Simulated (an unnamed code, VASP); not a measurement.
# PdS2 in two plane-wave programs, part 2 of 2

Wanted: the spread between two codes on one cell, functional and k mesh. The cell is taken from a series of runs on this material, whose earlier steps may have relaxed, scaled, displaced or heated it; both programs get it as it stands.

VASP 6.6.1 and the unnamed code.

So far: Starting point; VASP: zone-centre phonons, PBEsol.

## 3. The unnamed code: zone-centre phonons, PBEsol

Level of this step: the unnamed code beside VASP: Kohn-Sham DFT, plane waves, PBEsol (unnamed code).

The unnamed code runs on its default PAW (the set named soft_2) files.

The same cell, functional, mesh and smearing now go to the unnamed code, which takes its cutoff from its data sets.

Contents of input.yaml:

```yaml
crystal:
  lattice:
    - [3.8989946882, -6.94145e-05, 0.0]
    - [-1.9495608707, 3.2682924669, 0.0]
    - [0.0, 0.0, 30.0]
  atoms:
    - { symbol: Pd, position: [0.3150543264, 0.6359170117, 0.3333333333] }
    - { symbol: S, position: [0.6748135482, 0.3554631346, 0.3679408432] }
    - { symbol: S, position: [0.6748135482, 0.3554631346, 0.2987258235] }
  periodic: [true, true, false]
kpoints:
  mp_grid: { grid: [14, 14, 1] }
hamiltonian:
  xc: pbesol
scf:
  occupations: { method: methfessel_paxton, width: 0.15 }
output:
  eigenvalues: true
phonons:
  method: dfpt
```

The run is started by

```
$ dft run input.yaml --threads 8 --pin off --max-ram 14336MiB --backend cpu --events-out ev --progress --plain --runs-dir out
```

Numbers of over 12 decimals in the logs are rounded to 6 here.

Output:

```text
Warning: 2 symmetry operations that the atoms keep within the bar at which the run's group was sought (crystal.symmetry.tolerance 1.0e-5, or twice it) were not taken beside the 2 unitary ones that the detection took (of a slab, those that keep its plane). If the more symmetric cell is meant, write the vectors of crystal.lattice to more decimals, or, with the positions in fractional coordinates, give it by lengths and [...]
Engine: dft, aarch64-unknown-linux-gnu
Pseudopotentials: kind: paw
Pseudopotential: Pd, paw, valence charge 18, recommended cutoff 420 eV (normal), Pd.paw
Pseudopotential: S, paw, valence charge 6, recommended cutoff 420 eV (normal), S.paw
Functional definition: PBEsol
  exchange = pbesol_x
  correlation = pbesol_c
Crystal: 3 atoms, lattice volume = 382.288 Å³
Basis set: ecut = 420 eV, 7509 PW (Γ), exchange–correlation on 54×54×432 points (8 copies of the dense FFT grid, shifted against one another)
Bands: 19, of which v1, the nominal top of the filled ones, is band 15 counted from 1 (14 counted from 0)
Symmetry: 2 space group operations
k-points: 100 of 196 (irreducible under 1 space group operation, time reversal used)
Non-local potential: Pd, projectors of the file, l = 0: 2, l = 1: 2, l = 2: 2, l = 3: 1
Non-local potential: S, projectors of the file, l = 0: 2, l = 1: 2, l = 2: 2
PAW form: soft (Blöchl's): semilocal exchange-correlation on the pseudo side does not see the compensation charge
PAW frozen core: Pd, regenerated for the run's functional, and the local potential with it (the file was generated under x = pbe(κ = 0.804, μ = 0.219515), c = pbe(β = 0.066725))
PAW frozen core: S, regenerated for the run's functional, and the local potential with it (the file was generated under x = pbe(κ = 0.804, μ = 0.219515), c = pbe(β = 0.066725))
PAW one-centre angular grid: Pd, 590 points (default); XC on 64 Gauss nodes
PAW one-centre angular grid: S, 110 points (default); XC on 64 Gauss nodes
Initial density: superposition of atomic densities (neutral atoms: chi_scale 0, normalization atom), corrected by the library's trained network
Initial wavefunctions: pseudopotential atomic-orbital guess
Functional: x = pbesol(κ = 0.804, μ = 0.123457), c = pbesol(β = 0.046)
SCF iter   1: F=—  HF=-8676.297141 eV  |F-HF|=—  |Δ(HF+E_count)|=         —  Δρ=4.25e-3  dr2=8.69e-2  ethr=1.77e-3  ⟨swp⟩=12.3  Hψ=16332  notcnv=0
preconditioner: auto → LDOS  [metal: Δε(μ)=0.064 eV  Ē_g=8.689 eV  σ=0.150 eV  W_gap=0.34  n_scr=16 (ndim 8)  ℏωp=8.9 eV  f_vac=0.814  D(μ)=0.55/eV (n_scr^D=4)  β→1.0]
SCF iter   2: F=—  HF=-8676.299232 eV  |F-HF|=—  |Δ(HF+E_count)|=   2.09e-3  S|Δr|=    0.00e0  Δρ=3.17e-3  dr2=5.79e-2  ethr=2.90e-4  ⟨swp⟩=3.4  Hψ=5523  notcnv=0
SCF iter   3: F=—  HF=-8676.284616 eV  |F-HF|=—  |Δ(HF+E_count)|=   1.46e-2  S|Δr|=    0.00e0  Δρ=7.65e-4  dr2=2.68e-3  ethr=1.93e-4  ⟨swp⟩=2.1  Hψ=3259  notcnv=0
SCF iter   4: F=—  HF=-8676.283921 eV  |F-HF|=—  |Δ(HF+E_count)|=   6.95e-4  S|Δr|=    0.00e0  Δρ=1.14e-4  dr2=3.42e-5  ethr=8.93e-6  ⟨swp⟩=3.1  Hψ=3993  notcnv=0
SCF iter   5: F=—  HF=-8676.283996 eV  |F-HF|=—  |Δ(HF+E_count)|=   7.51e-5  S|Δr|=    0.00e0  Δρ=3.50e-5  dr2=4.78e-6  ethr=1.14e-7  ⟨swp⟩=3.1  Hψ=4390  notcnv=0
SCF iter   6: F=—  HF=-8676.283996 eV  |F-HF|=—  |Δ(HF+E_count)|=   5.22e-7  S|Δr|=    0.00e0  Δρ=9.92e-6  dr2=4.57e-7  ethr=1.59e-8  ⟨swp⟩=3.7  Hψ=4319  notcnv=0
SCF iter   7: F=—  HF=-8676.284077 eV  |F-HF|=—  |Δ(HF+E_count)|=   8.11e-5  S|Δr|=    0.00e0  Δρ=2.93e-6  dr2=2.15e-8  ethr=1.52e-9  ⟨swp⟩=2.1  Hψ=3221  notcnv=0
SCF iter   8: F=—  HF=-8676.284077 eV  |F-HF|=—  |Δ(HF+E_count)|=   2.62e-7  S|Δr|=    0.00e0  Δρ=6.96e-7  dr2=1.91e-9  ethr=7.15e-11  ⟨swp⟩=3.2  Hψ=4189  notcnv=0
SCF iter   9: F=—  HF=-8676.284077 eV  |F-HF|=—  |Δ(HF+E_count)|=   1.07e-8  S|Δr|=    0.00e0  Δρ=1.02e-7  dr2=3.39e-11  ethr=6.37e-12  ⟨swp⟩=3.6  Hψ=3907  notcnv=0
SCF iter  10: F=-8676.284077 eV  HF=-8676.284077 eV  |F-HF|=9.28e-11  |Δ(HF+E_count)|=   1.27e-9  S|Δr|=    0.00e0  Δρ=2.58e-8  dr2=1.99e-12  ethr=1.00e-12  ⟨swp⟩=15.3  Hψ=15296  notcnv=0
SCF 1 converged in 10 iterations: F = -8676.284077 eV  dr2 = 1.99e-12
  greatest PAW one-centre occupation: 0.999 electrons in one spin orbital (limit 2), on the Pd atom at site 0 (counted from 0), in its partial waves of l = 0
DFPT response loops at Γ: preconditioner auto → none (partly filled bands, converged f_vac=0.810); β = 0.50; Broyden in place of MSR1
SCF converged after 10 iterations
Stability not checked: this state was not tested for a lower state beside it, because cold or Methfessel-Paxton smearing, or corrected tetrahedra, fill the levels in a way that the test cannot read (fill_not_monotonic; see scf.lower_state_search)
Free energy (F): -8676.284077 eV
Harris-Foulkes:  -8676.284077 eV  (|F-HF|=9.28e-11)
Internal energy: -8676.283822 eV  (E = F + TS)
E sigma→0 (E₀):  -8676.284013 eV
Entropy (-TS):   -0.000255 eV (-0.085 meV/atom)
Fermi energy:    -4.109696 eV
--- Per-component energies (eV) ---
  E_band       = -724.847861
  E_kinetic    = 726.277481
  E_local      = -44829.671311  (includes V_loc(G=0)·N_el)
  E_nonlocal   = 278.263619
  E_hartree    = 21912.176455
  E_xc         = -358.170973
  E_vxc        = -383.575919  (∫ρ·V_xc dr)
  E_paw        = -4853.863275  (= ΣΔE_a)
  E_vpaw       = -340.494890  (= ΣTr[D̂ρ^β])
  E_aug_tail   = 0.000209  (compensation charges beyond the density's cutoff)
  E_ewald      = 18448.277550
  E_core_change = 0.426423  (= ΣΔE_core)
  E_smearing   = -0.000255  (= −TS)
  E_closure    = 0.000000  (closes the sum)
  Σ components = -8676.284077   (vs F -8676.284077, Δ=0.00e0)
--- Band table (eV; the first three rows and the last of 100) ---
  k-point 0: bands = [... 11 lower, -6.1904, -4.5117, -4.5028, -4.0077, -3.5649, -3.1054, -2.5157, -0.2891]
  k-point 1: bands = [... 11 lower, -6.2121, -4.6097, -4.5944, -4.2424, -3.5317, -3.0592, -2.2271, -0.2265]
  k-point 2: bands = [... 11 lower, -6.2858, -4.8688, -4.8185, -4.7141, -3.4412, -2.9239, -1.6239, -0.0433]
  k-point 99: bands = [... 11 lower, -7.2633, -6.9510, -6.3268, -5.8979, -3.4641, -1.7548, -0.1700, 1.4129]
--- Phonons (Γ-DFPT): 6 representative perturbations + reference, on 100 of 196 k-points (Σ response iterations 28) ---
  k mesh reduced under 1 symmetry operation, with k and −k counted as one. Each operation leaves every solved perturbation unchanged. A smaller set is not used because it would not reduce the number of displacements times k-points to solve
  ASR residual: 6.710e-5 → 0.000e0 eV/Å²; symmetrization residual: 2.278e-5 eV/Å²
  ASR residual per site (eV/Å²): 5.24e-5 6.71e-5 6.71e-5
  Γ frequencies (cm⁻¹): 0.00 0.00 0.00 114.77 139.60 203.62 206.76 213.62 486.41
  non-analytic LO–TO correction: not included (Born effective charges unavailable; polar crystals: no LO–TO splitting at Γ)
```

Wall time 76 s (8 threads of Arm Neoverse V2, shared host); peak memory 2.6 GiB.

## 4. Side by side

Known differences besides the potentials themselves: the unnamed code cuts the interaction across the vacuum, VASP repeats the sheet without a dipole correction; the data sets hold 30 valence electrons in the unnamed code (on its default PAW (the set named soft_2) files) and 22 in VASP; the cutoff is 420 eV in the unnamed code and 500 eV in VASP; the unnamed code makes its cores anew for this functional, VASP keeps those of its PBE data sets. Total energies have different zeros and are not compared.

The two programs side by side:

```
             quantity  unnamed  VASP  difference
optical mode 1 (cm⁻¹)   114.8  116.3     -1.35 %
optical mode 2 (cm⁻¹)   139.6  139.7     -0.05 %
optical mode 3 (cm⁻¹)   203.6  204.9     -0.62 %
optical mode 4 (cm⁻¹)   206.8  209.3     -1.20 %
optical mode 5 (cm⁻¹)   213.6  213.5     +0.07 %
optical mode 6 (cm⁻¹)   486.4  479.2     +1.51 %
```

Modes are paired by rising frequency, not by their patterns, so a pair may set unlike modes beside each other; they are those without the splitting of longitudinal modes. Where the cell holds vacuum, a pressure given here is an average over it and none of the material.

## 5. Outcome

| Item | Value |
| --- | --- |
| r.m.s. difference of the optical zone-centre modes, each program's sorted by frequency (zone-centre phonons, PBEsol) | 3.2 cm⁻¹ |
| difference in optical mode 6 (zone-centre phonons, PBEsol) | +1.5 % |

In words: The r.m.s. difference of the optical zone-centre modes, each program's sorted by frequency is 3.2 cm⁻¹ (zone-centre phonons, PBEsol). The data sets hold unlike numbers of valence electrons (30 in the unnamed code and 22 in VASP), so part of the differences may come from the potentials. Among the rows given in per cent, the largest difference of the zone-centre phonons, PBEsol pair is in optical mode 6, +1.5 %. How closely two codes agree says nothing of how well the functional describes the real material.

[Lines on the potential files, build, host, timing and source positions are cut from VASP's logs without a mark.]

[Logs are printed without paths, hosts, clocks, repeated set-up lines and the standing remarks that a program may print on its own settings, such as how far it seeks lower states.]

[Hosts, paths, dates, database ids (printed as entryN), source tags and the programs' standing remarks are cut or masked in the printed files.]

[VASP runs that did not converge can be left out without a line of their own.]
